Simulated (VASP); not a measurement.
OSZICAR of a VASP run on AlB₂ (AlB2 type):

File OSZICAR:
```
       N       E                     dE             d eps       ncg     rms          rms(c)
DAV:   1     0.317929828370E+01    0.31793E+01   -0.39866E+03  2128   0.878E+02
DAV:   2    -0.208716590508E+02   -0.24051E+02   -0.23624E+02  2848   0.125E+02
DAV:   3    -0.211399564557E+02   -0.26830E+00   -0.26772E+00  2648   0.159E+01
DAV:   4    -0.211405178433E+02   -0.56139E-03   -0.56858E-03  3296   0.632E-01
DAV:   5    -0.211405181811E+02   -0.33787E-06   -0.33842E-06  2656   0.898E-03    0.563E+00
DAV:   6    -0.195671807607E+02    0.15733E+01   -0.35683E+00  2344   0.112E+01    0.237E+00
DAV:   7    -0.193550875760E+02    0.21209E+00   -0.10622E+00  2720   0.612E+00    0.769E-01
DAV:   8    -0.193507091866E+02    0.43784E-02   -0.16347E-02  2288   0.138E+00    0.166E-01
DAV:   9    -0.193505624739E+02    0.14671E-03   -0.17465E-03  2808   0.255E-01    0.527E-02
DAV:  10    -0.193505368196E+02    0.25654E-04   -0.43234E-05  2608   0.567E-02    0.204E-02
DAV:  11    -0.193505342954E+02    0.25242E-05   -0.14273E-06  2952   0.105E-02    0.408E-03
DAV:  12    -0.193505345405E+02   -0.24504E-06   -0.17766E-08  1968   0.121E-03    0.152E-03
DAV:  13    -0.193505343731E+02    0.16732E-06   -0.54151E-09  1448   0.519E-04    0.102E-04
DAV:  14    -0.193505344143E+02   -0.41127E-07   -0.58171E-10  1320   0.208E-04
   1 F= -.19350534E+02 E0= -.19350534E+02  d E =0.000000E+00
```

Which electronic solver shows in the log?

It is blocked Davidson (ALGO = Normal, or the opening steps of other solvers). The INCAR had ALGO = Normal.

Can the final energy be trusted as converged?

The calculation finished and met its thresholds. It stopped with EDIFF = 1E-7, NELM = 100 (LDA (Ceperley-Alder, Perdew-Zunger), plane waves, VASP's LDA PAW potentials (set 64)).

The compound is AlB2 in the AlB2 type structure. It was relaxed first. The electron count is odd and the run is not spin-polarised, which forces a metal.
